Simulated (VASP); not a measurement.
Method: PBE GGA, VASP's PBE PAW potentials (set 64) (plane waves; VASP 6.6.1).

VASP ran on this input.

**KPOINTS**
```
Automatic
0
G
 8 8 8
```

### POSCAR
```
KNbO3
1.0
  4.0129700000   0.0000000000   0.0000000000
  0.0000000000   4.0129700000   0.0000000000
  0.0000000000   0.0000000000   4.1102900000
K Nb O
1 1 3
Direct
  0.5000000000   0.5000000000   0.4999500000
  0.0000000000   0.0000000000   0.0149200000
  0.5000000000   0.0000000000   0.9741400000
  0.0000000000   0.5000000000   0.9741400000
  0.0000000000   0.0000000000   0.4716500000
```

### INCAR
```
SYSTEM  =  KNbO3
PREC  =  Accurate; ENCUT  =  400; LREAL  =  .False.
LASPH  =  .True.
EDIFF  =  1E-6; NELM  =  100; ALGO  =  Normal
LMAXMIX  =  4
ISMEAR  =  0; SIGMA  =  0.01
GGA  =  PE
IBRION  =  2; NSW  =  50; ISIF  =  3
EDIFFG  =  -0.01
LWAVE  =  .False.; LCHARG  =  .False.
```

POTCAR, in this order: K_sv Nb_sv O (PBE.64 set). Program: vasp_std.

Output

**OSZICAR**
```
...
DAV:   6    -0.391795228642E+02    0.89370E+01   -0.54895E+01  5464   0.503E+01    0.853E+00
DAV:   7    -0.389529326379E+02    0.22659E+00   -0.46742E+00  5208   0.143E+01    0.445E+00
DAV:   8    -0.389489890997E+02    0.39435E-02   -0.60873E-01  6360   0.643E+00    0.140E+00
DAV:   9    -0.389301596921E+02    0.18829E-01   -0.12200E-01  5136   0.270E+00    0.572E-01
DAV:  10    -0.389310587330E+02   -0.89904E-03   -0.15605E-02  5104   0.971E-01    0.136E-01
DAV:  11    -0.389312604881E+02   -0.20176E-03   -0.12871E-03  6096   0.285E-01    0.505E-02
DAV:  12    -0.389312975635E+02   -0.37075E-04   -0.25620E-04  4720   0.111E-01    0.305E-02
DAV:  13    -0.389313070290E+02   -0.94655E-05   -0.61239E-05  5112   0.608E-02    0.108E-02
DAV:  14    -0.389313086130E+02   -0.15840E-05   -0.62752E-06  4696   0.190E-02    0.462E-03
DAV:  15    -0.389313086478E+02   -0.34804E-07   -0.84785E-07  3080   0.887E-03
   1 F= -.38931309E+02 E0= -.38931309E+02  d E =-.389313E+02
       N       E                     dE             d eps       ncg     rms          rms(c)
DAV:   1    -0.397560823523E+02   -0.82477E+00   -0.33085E+01  3920   0.574E+01    0.745E+00
DAV:   2    -0.390427599055E+02    0.71332E+00   -0.26128E+00  4848   0.141E+01    0.310E+00
DAV:   3    -0.388592095759E+02    0.18355E+00   -0.69671E-01  6400   0.738E+00    0.118E+00
DAV:   4    -0.388665482128E+02   -0.73386E-02   -0.71251E-02  5592   0.133E+00    0.796E-01
DAV:   5    -0.388735811737E+02   -0.70330E-02   -0.85881E-03  6960   0.498E-01    0.517E-01
DAV:   6    -0.388786791851E+02   -0.50980E-02   -0.94706E-03  6552   0.488E-01    0.808E-02
DAV:   7    -0.388787997798E+02   -0.12059E-03   -0.48586E-04  4824   0.164E-01    0.271E-02
DAV:   8    -0.388788066545E+02   -0.68748E-05   -0.59500E-05  6752   0.481E-02    0.194E-02
DAV:   9    -0.388788137412E+02   -0.70867E-05   -0.88047E-06  4624   0.266E-02    0.105E-02
DAV:  10    -0.388788123265E+02    0.14147E-05   -0.12391E-06  3432   0.113E-02    0.210E-03
DAV:  11    -0.388788123577E+02   -0.31182E-07   -0.21236E-07  2712   0.487E-03
   2 F= -.38878812E+02 E0= -.38878812E+02  d E =0.524963E-01
       N       E                     dE             d eps       ncg     rms          rms(c)
DAV:   1    -0.392877666979E+02   -0.40895E+00   -0.12919E+01  3960   0.361E+01    0.456E+00
DAV:   2    -0.390283375255E+02    0.25943E+00   -0.10663E+00  5080   0.880E+00    0.201E+00
DAV:   3    -0.389524924265E+02    0.75845E-01   -0.22118E-01  6176   0.434E+00    0.862E-01
DAV:   4    -0.389532888295E+02   -0.79640E-03   -0.42193E-02  5744   0.107E+00    0.588E-01
DAV:   5    -0.389558227132E+02   -0.25339E-02   -0.49385E-03  6736   0.367E-01    0.345E-01
DAV:   6    -0.389575103128E+02   -0.16876E-02   -0.54809E-03  6528   0.373E-01    0.635E-02
DAV:   7    -0.389574961954E+02    0.14117E-04   -0.31889E-04  4640   0.126E-01    0.303E-02
DAV:   8    -0.389574956589E+02    0.53642E-06   -0.19921E-05  6064   0.363E-02    0.815E-03
DAV:   9    -0.389574945420E+02    0.11169E-05   -0.16142E-06  3680   0.103E-02    0.378E-03
DAV:  10    -0.389574941576E+02    0.38440E-06   -0.62763E-07  2840   0.623E-03
   3 F= -.38957494E+02 E0= -.38957494E+02  d E =-.261855E-01
       N       E                     dE             d eps       ncg     rms          rms(c)
DAV:   1    -0.389575430206E+02   -0.48479E-04   -0.17928E-03  3960   0.422E-01    0.537E-02
DAV:   2    -0.389575041928E+02    0.38828E-04   -0.14784E-04  4992   0.104E-01    0.231E-02
DAV:   3    -0.389574932472E+02    0.10946E-04   -0.33693E-05  6376   0.524E-02    0.937E-03
DAV:   4    -0.389574940370E+02   -0.78976E-06   -0.44243E-06  4184   0.115E-02
   4 F= -.38957494E+02 E0= -.38957494E+02  d E =-.261854E-01
       N       E                     dE             d eps       ncg     rms          rms(c)
DAV:   1    -0.389596605145E+02   -0.21673E-02   -0.32180E-01  3600   0.496E+00    0.338E-01
DAV:   2    -0.389585658662E+02    0.10946E-02   -0.13385E-02  4792   0.100E+00    0.197E-01
DAV:   3    -0.389577593631E+02    0.80650E-03   -0.42517E-03  4952   0.553E-01    0.939E-02
DAV:   4    -0.389576709185E+02    0.88445E-04   -0.67091E-04  5376   0.177E-01    0.567E-02
DAV:   5    -0.389576667666E+02    0.41519E-05   -0.12360E-04  4984   0.786E-02    0.268E-02
DAV:   6    -0.389576700276E+02   -0.32610E-05   -0.18860E-05  5368   0.317E-02    0.117E-02
DAV:   7    -0.389576715789E+02   -0.15512E-05   -0.25018E-06  4056   0.145E-02    0.321E-03
DAV:   8    -0.389576718492E+02   -0.27037E-06   -0.10027E-06  2440   0.889E-03
   5 F= -.38957672E+02 E0= -.38957672E+02  d E =-.177812E-03
       N       E                     dE             d eps       ncg     rms          rms(c)
DAV:   1    -0.389583790893E+02   -0.70751E-03   -0.63820E-02  3600   0.221E+00    0.151E-01
DAV:   2    -0.389581665684E+02    0.21252E-03   -0.26636E-03  4840   0.445E-01    0.877E-02
DAV:   3    -0.389580067303E+02    0.15984E-03   -0.83499E-04  4920   0.245E-01    0.412E-02
DAV:   4    -0.389579882036E+02    0.18527E-04   -0.13273E-04  5400   0.788E-02    0.248E-02
DAV:   5    -0.389579850841E+02    0.31195E-05   -0.23476E-05  4928   0.344E-02    0.117E-02
DAV:   6    -0.389579841693E+02    0.91477E-06   -0.32487E-06  4072   0.138E-02
   6 F= -.38957984E+02 E0= -.38957984E+02  d E =-.490132E-03
       N       E                     dE             d eps       ncg     rms          rms(c)
DAV:   1    -0.389579837275E+02    0.13566E-05   -0.39700E-05  3816   0.555E-02    0.372E-03
DAV:   2    -0.389579836353E+02    0.92233E-07   -0.18361E-06  3840   0.114E-02
   7 F= -.38957984E+02 E0= -.38957984E+02  d E =-.489598E-03
       N       E                     dE             d eps       ncg     rms          rms(c)
DAV:   1    -0.389579834070E+02    0.32051E-06   -0.35217E-05  3704   0.511E-02    0.417E-03
DAV:   2    -0.389579832196E+02    0.18734E-06   -0.13768E-06  3488   0.105E-02
   8 F= -.38957983E+02 E0= -.38957983E+02  d E =-.489183E-03
       N       E                     dE             d eps       ncg     rms          rms(c)
DAV:   1    -0.389580317577E+02   -0.48351E-04   -0.41950E-03  3696   0.536E-01    0.480E-02
DAV:   2    -0.389580076294E+02    0.24128E-04   -0.17623E-04  4640   0.113E-01    0.231E-02
DAV:   3    -0.389579987688E+02    0.88606E-05   -0.35943E-05  5936   0.555E-02    0.899E-03
DAV:   4    -0.389579984325E+02    0.33628E-06   -0.36398E-06  4384   0.992E-03
   9 F= -.38957998E+02 E0= -.38957998E+02  d E =-.152129E-04
       N       E                     dE             d eps       ncg     rms          rms(c)
DAV:   1    -0.389579998373E+02   -0.10686E-05   -0.20443E-04  3704   0.118E-01    0.100E-02
DAV:   2    -0.389579984375E+02    0.13999E-05   -0.77013E-06  4208   0.244E-02    0.482E-03
DAV:   3    -0.389579978737E+02    0.56371E-06   -0.15703E-06  2216   0.126E-02
  10 F= -.38957998E+02 E0= -.38957998E+02  d E =-.146541E-04
       N       E                     dE             d eps       ncg     rms          rms(c)
DAV:   1    -0.389580080186E+02   -0.95811E-05   -0.12943E-03  3608   0.233E-01    0.747E-03
DAV:   2    -0.389580097036E+02   -0.16850E-05   -0.30001E-05  4176   0.420E-02    0.483E-03
DAV:   3    -0.389580094274E+02    0.27614E-06   -0.22145E-06  3280   0.932E-03
  11 F= -.38958009E+02 E0= -.38958009E+02  d E =-.115537E-04
       N       E                     dE             d eps       ncg     rms          rms(c)
DAV:   1    -0.389580181393E+02   -0.84357E-05   -0.11619E-02  3624   0.697E-01    0.208E-02
DAV:   2    -0.389580344827E+02   -0.16343E-04   -0.25245E-04  4064   0.122E-01    0.115E-02
DAV:   3    -0.389580336489E+02    0.83383E-06   -0.18102E-05  5584   0.255E-02    0.585E-03
DAV:   4    -0.389580332204E+02    0.42852E-06   -0.18807E-06  2608   0.126E-02
  12 F= -.38958033E+02 E0= -.38958033E+02  d E =-.353467E-04
```

**OUTCAR**
```
------------------------ aborting loop because EDIFF is reached ----------------------------------------
  FORCE on cell =-STRESS in cart. coord.  units (eV):
  Direction    XX          YY          ZZ          XY          YZ          ZX
  --------------------------------------------------------------------------------------
  Total       -0.0229781     -0.0229781     -0.0220871      0.0000000     -0.0000000      0.0000000
  in kB       -0.5694965     -0.5694965     -0.5474134      0.0000000     -0.0000000      0.0000000
  external PRESSURE =      -0.5621355 kB  Pullay stress =       0.0000000 kB
  volume of cell :       64.64
      direct lattice vectors                 reciprocal lattice vectors
     3.978235078  0.000000000  0.000000000     0.251367750  0.000000000  0.000000000
     0.000000000  3.978235078  0.000000000     0.000000000  0.251367750  0.000000000
     0.000000000 -0.000000000  4.084635684     0.000000000 -0.000000000  0.244819876
 POSITION                                       TOTAL-FORCE (eV/Angst)
 -----------------------------------------------------------------------------------
      1.98912      1.98912      2.03832        -0.000000      0.000000     -0.007018
      0.00000     -0.00000      0.06309        -0.000000      0.000000     -0.000671
      1.98912     -0.00000      3.98179        -0.000000     -0.000000      0.002972
      0.00000      1.98912      3.98179        -0.000000     -0.000000      0.002972
      0.00000     -0.00000      1.92260         0.000000     -0.000000      0.001744
 -----------------------------------------------------------------------------------
    total drift:                                0.000000     -0.000000     -0.001143
  FREE ENERGIE OF THE ION-ELECTRON SYSTEM (eV)
  ---------------------------------------------------
  free  energy   TOTEN  =       -38.9580332204 eV

  energy  without entropy=      -38.9580332204  energy(sigma->0) =      -38.95803322

 reached required accuracy - stopping structural energy minimisation
```
(Selected blocks of OUTCAR.)

CONTCAR:
```
KNbO3
   1.00000000000000
     3.9782350778323332    0.0000000000000000    0.0000000000000000
     0.0000000000000000    3.9782350778323332    0.0000000000000000
     0.0000000000000000   -0.0000000000000000    4.0846356839957449
  K               Nb              O
     1     1     3
Direct
     0.5000000000000000    0.5000000000000000    0.4990218440419281
     0.0000000000000000    0.0000000000000000    0.0154454926674504
     0.5000000000000000    0.0000000000000000    0.9748210071025842
     0.0000000000000000    0.5000000000000000    0.9748210071025842
     0.0000000000000000    0.0000000000000000    0.4706906490854418
```

At this cut-off the stress carries a Pulay error, which pulls relaxed volumes low. Energy and stress use the plane-wave basis of the starting cell.

The structure comes from a computed database's KNbO3 entry (P4mm); how it stands against other phases isn't given here. This run relaxes it. Symmetry was kept, so distortions that lower it aren't found. The run is one of a series of settings (EDIFFG = -0.01, IBRION = 2, ISIF = 3, NSW = 50 against the base run), some of them coarse on purpose.
